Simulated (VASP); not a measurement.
PbS (rock salt), at 0.96 of the tabulated volume:

```
PbS
1.0
    0.00000     2.92986     2.92986
    2.92986     0.00000     2.92986
    2.92986     2.92986     0.00000
Pb S
1 1
Direct
  0.00000   0.00000   0.00000
  0.50000   0.50000   0.50000
```

The highest filled band near L, direction across the valley's axis, from PBE with spin-orbit coupling in VASP (PAW); its two spin partners are averaged. The gap over the points computed is 0.13 eV, and the next band on that side lies 1.87 eV away at the edge.

Numerical set-up: 400 eV cut-off, 9×9×9 Γ-centred mesh, Gaussian smearing of 0.050 eV, potentials Pb_d S.

| distance from the edge in k (1/Å) | distance in energy (meV) |
|---|---|
| 0.012 | 3.1 |
| 0.018 | 7.3 |
| 0.025 | 14.5 |
| 0.035 | 29.8 |
| 0.050 | 63.6 |
| 0.070 | 125.7 |

Fit E(1 + αE) = ħ²k²/2m* (ħ²/2m0 = 3.810 eV Å²) and predict the row at 0.095 1/Å.

Least squares on the energies gives the fit parameters m* = 0.156 m0 and α = -0.38 per eV, and so 243.1 meV. The run gave 222.0 meV, -21.1 meV from the fit. The formula doesn't suit this band: the energy over k² first rises with k and then falls, which a single α can't follow. The fit also lies above the rows nearest the edge, so the true mass at the edge is heavier than the fitted one.

Left out are points under 3 meV from the edge, since the levels carry 0.1 meV, and points farther than half the way to the next band.

The compound is PbS in the rock salt structure. The cell was not relaxed at this level. PBE with spin-orbit coupling puts the two band edges at L in inverted order in this compressed cell, unlike in real PbS at ambient pressure, so the mass and the negative α belong to the inverted bands and shouldn't be taken for those of the real material.
